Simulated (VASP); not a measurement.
Here is the system:

```xyz
2
Lattice="0.0000 3.2728 3.2728 3.2728 0.0000 3.2728 3.2728 3.2728 0.0000" Properties=species:S:1:pos:R:3 pbc="T T T"
Cd     0.0000     0.0000     0.0000
Te     1.6364     1.6364     1.6364
```

All values below come from r2SCAN meta-GGA, VASP's PBE PAW potentials (set 64) (plane waves; VASP). Settings: 480 eV cut-off, 6×6×6 Γ-centred mesh, Gaussian smearing of 0.050 eV, potentials Cd Te.

Unless said otherwise, spin-orbit coupling is left out, though it shifts the bands of the heavy elements here.

Each row applies one change to this cell, which was relaxed at other settings and keeps the small stress of the first row; at a fixed cut-off the stress holds a Pulay part, so it need not integrate to ΔE exactly. Stress is in GPa, positive when the cell is compressed; gaps are those on the k-mesh, and 0.00 means metallic. In the sheared cell the atoms were held at their fractional coordinates; letting them relax would lower its energy and shear stress.

```tsv
change	ΔE (meV/atom)	σxx	σyy	σzz	largest shear component, with its sign (GPa)	gap (eV)
none	0.0	0.33	0.33	0.33	0.00	1.17
biaxial strain of +0.5 % in the xy plane	-0.3	-0.11	-0.11	-0.03	0.00	1.13
isotropic strain of +1.5 %	5.3	-1.36	-1.36	-1.36	0.00	1.03
isotropic strain of -1.5 %	13.2	2.43	2.43	2.43	0.00	1.32
isotropic strain of -0.5 %	2.2	0.98	0.98	0.98	0.00	1.22
biaxial strain of -1.5 % in the xz plane	6.8	1.76	1.51	1.76	0.00	1.26
shear strain γ_xy = -3.0 %	3.6	0.39	0.39	0.38	1.10	1.13
```

Failed runs are left out, and for metals the shear rows, which the mesh's noise covers.

The compound is CdTe in the zinc blende structure.
